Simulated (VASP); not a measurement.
Level of theory: LDA (Ceperley-Alder, Perdew-Zunger), VASP's LDA PAW potentials (set 64) (plane waves; VASP 6.6.1).

Input for VASP

File POSCAR:
```
Ru
1
    1.3277728788    -2.2997702424     0.0000000000
    1.3277728788     2.2997702424    -0.0000000000
   -0.0000000000     0.0000000000     4.1878005110
Ru
2
Direct
  0.3333330000   0.6666670000   0.2500000000
  0.6666670000   0.3333330000   0.7500000000
```

**KPOINTS**
```
Regular mesh
0
gamma
  16 16 9
```

INCAR:
```
SYSTEM = Ru
PREC = Accurate; ENCUT = 500; LREAL = .False.
LASPH = .True.
EDIFF = 1E-6; NELM = 100; ALGO = Normal
LMAXMIX = 4
ISMEAR = 1; SIGMA = 0.1
IBRION = 2; NSW = 40; ISIF = 3
EDIFFG = -0.02; PSTRESS = 100
LWAVE = .False.; LCHARG = .False.
```

POTCAR, in this order: Ru_pv (LDA.64 set). Program: vasp_std.

### Question
Estimate the energy per atom (σ→0) and band gap (on the k-mesh).

### Answer

```json
{
  "energy per atom (σ→0)": "-10.687 eV/atom",
  "band gap (on the k-mesh)": "none (metal, semimetal or under 0.01 eV)"
}
```

File OSZICAR:
```
...
DAV:   5    -0.227993388931E+02   -0.12716E-02   -0.12716E-02  5870   0.867E-01    0.212E+01
DAV:   6    -0.214976781743E+02    0.13017E+01   -0.32797E+00  5482   0.191E+01    0.608E+00
DAV:   7    -0.213859028006E+02    0.11178E+00   -0.30884E-01  5576   0.520E+00    0.132E+00
DAV:   8    -0.213735920775E+02    0.12311E-01   -0.10803E-02  5524   0.133E+00    0.168E-01
DAV:   9    -0.213735360879E+02    0.55990E-04   -0.44842E-04  6988   0.228E-01    0.307E-02
DAV:  10    -0.213735599021E+02   -0.23814E-04   -0.10994E-05  5762   0.313E-02    0.495E-03
DAV:  11    -0.213735598229E+02    0.79186E-07   -0.46062E-07  3124   0.720E-03
   1 F= -.19777263E+02 E0= -.19777435E+02  d E =-.197773E+02
```

The compound is Ru in the hcp structure. It was relaxed first under an external pressure of 10 GPa. With PSTRESS set, F and E0 in the last line of OSZICAR include the pV term, so they are enthalpies of the cell; the energy per atom leaves that term out.
